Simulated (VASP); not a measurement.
Consider the following.

```
CELL_PARAMETERS angstrom
      0.00000     2.97972     2.97972
      2.97972     0.00000     2.97972
      2.97972     2.97972     0.00000
ATOMIC_POSITIONS crystal
  Cs 0.00000 0.00000 0.00000
  F  0.50000 0.50000 0.50000
```

The numbers are results of PBEsol GGA, VASP's PBE PAW potentials (set 64) (plane waves; VASP), not measurements. Settings: 520 eV cut-off, 8×8×8 Γ-centred mesh, Gaussian smearing of 0.010 eV, potentials Cs_sv F.

Task: Give the electronic dielectric tensor ε∞ (DFPT, local fields included).

Result: 
```
2.42  0.00  0.00
0.00  2.42  0.00
0.00  0.00  2.42
```

Task: Give the Born effective charges.

Result: 
| atom | Z*xx | Z*yy | Z*zz | mean |
|---|---|---|---|---|
| Cs1 | 1.33 | 1.33 | 1.33 | 1.33 |
| F2 | -1.33 | -1.33 | -1.33 | -1.33 |

Task: And the static tensor with the ions free?

Result: 
```
9.42  0.00  0.00
0.00  9.42  0.00
0.00  0.00  9.42
```

Task: Which frequencies do the optical Γ-point modes have (no LO-TO splitting)?

Result: 120 (×3) cm⁻¹.

The compound is CsF in the rock salt structure. It was relaxed first.
